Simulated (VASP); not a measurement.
A convergence study with VASP on CoGa (CsCl type): one setting is varied, all else stays as given below, so the limit is that of these other settings. The cell's lengths are 1 % over those of the tabulated start and one atom is moved, so it is off equilibrium.

```
CELL_PARAMETERS angstrom
      2.90880     0.00000     0.00000
      0.00000     2.90880     0.00000
      0.00000     0.00000     2.90880
ATOMIC_POSITIONS crystal
  Ga 0.50000 0.50000 0.50000
  Co 0.02083 0.00000 0.00000
```

These are PBE GGA, VASP's PBE PAW potentials (set 64) (plane waves; VASP 6.6.1) values and carry that method's errors. The tightest run used: 1000 eV cut-off, 14×14×14 Γ-centred mesh, first-order Methfessel-Paxton smearing of 0.10 eV, potentials Ga_d Co.

```
setting      E (eV/atom)  pressure (GPa)  largest force (eV/Å)  plane waves
-----------  -----------  --------------  --------------------  -----------
ENCUT = 150       1.3267         -688.87                 0.569          112
ENCUT = 200      -4.8246         -103.25                 0.260          174
ENCUT = 250      -5.2139          -14.58                 0.322          251
ENCUT = 300      -5.2318           -4.35                 0.324          304
ENCUT = 350      -5.2297           -4.70                 0.324          378
ENCUT = 400      -5.2281           -4.83                 0.325          468
ENCUT = 450      -5.2284           -4.43                 0.325          554
```

These are the cheaper rows. Estimate the results at ENCUT = 1000, and how far the last row shown lies from them.

```json
[
 {"quantity": "E (eV/atom)", "tightest run": "-5.2287", "last row shown is off by": "0.0004"},
 {"quantity": "pressure (GPa)", "tightest run": "-4.20", "last row shown is off by": "-0.23"},
 {"quantity": "largest force (eV/Å)", "tightest run": "0.325", "last row shown is off by": "0.000"}
]
```

Left out are rungs that failed or repeat a setting and relaxations that didn't move; long series are thinned to 24 rows.

The compound is CoGa in the CsCl type structure. The cell was not relaxed at this level, it is distorted from the ideal structure. The run is not spin-polarised, so no magnetic state was tried.
